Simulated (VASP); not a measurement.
Method: PBE GGA, VASP's PBE PAW potentials (set 64) (plane waves; VASP 6.6.1).

A VASP calculation is set up with these files.

### INCAR
```
LDIPOL = .True.
LORBIT = 11
DIPOL = 0.5 0.5 0.5
SIGMA = 0.1
GGA = PE   ! PBE
LMAXMIX = 6   ! l cut-off of mixed one-centre charges
IDIPOL = 3
PREC = Normal
LASPH = .True.   ! aspherical one-centre terms
NELM = 100   ! most electronic steps
NELMIN = 4
EDIFF = 1E-6   ! SCF stop (eV)
LCHARG = .False.
ENCUT = 450   ! plane-wave cut-off (eV)
SYSTEM = TaC(100) slab
ISMEAR = 1
LREAL = .False.
LWAVE = .False.
ALGO = Normal
LVHAR = .True.
```

**KPOINTS**
```
Automatic mesh
0
G
  9 9 1
```

File POSCAR:
```
TaC(100) slab
1
    3.1668175618     0.0000000000     0.0000000000
    0.0000000000     3.1668175618     0.0000000000
    0.0000000000     0.0000000000    28.4980804753
Ta C
6 6
Direct
  0.0000000000   0.5000000000   0.3086137923
  0.5000000000   1.0000000000   0.3837559963
  0.0000000000   0.5000000000   0.4595815827
  0.5000000000   0.0000000000   0.5404184173
  1.0000000000   0.5000000000   0.6162440037
  0.5000000000   0.0000000000   0.6913862077
  0.0000000000   0.5000000000   0.3816003550
  0.5000000000   0.0000000000   0.3015762091
  0.0000000000   0.5000000000   0.5384363601
  0.5000000000   1.0000000000   0.4615636399
  0.0000000000   0.5000000000   0.6984237909
  0.5000000000   1.0000000000   0.6183996450
```

POTCAR, in this order: Ta_pv C (PBE.64 set). Program: vasp_std. Read from the step before: WAVECAR.

Unless said otherwise, spin-orbit coupling is left out, though it shifts the bands of the heavy elements here.

### Question
Predict the energy per atom (σ→0), band gap (on the k-mesh).

### Answer

- energy per atom (σ→0) = -10949 meV/atom
- band gap (on the k-mesh) = none (metal, semimetal or under 0.01 eV)

File OSZICAR:
```
       N       E                     dE             d eps       ncg     rms          rms(c)
DAV:   1    -0.131381791992E+03   -0.13138E+03   -0.87847E-05  2042   0.482E-02    0.106E-02
DAV:   2    -0.131381815249E+03   -0.23257E-04   -0.51761E-04  2112   0.133E-01    0.188E-02
DAV:   3    -0.131381778530E+03    0.36719E-04   -0.19584E-04  2000   0.874E-02    0.166E-03
DAV:   4    -0.131381778952E+03   -0.42151E-06   -0.60761E-06  1698   0.922E-03
   1 F= -.13138178E+03 E0= -.13138274E+03  d E =0.288405E-02
```

The cell is a thin slab with vacuum, built from TaC (rock salt): (100) face.
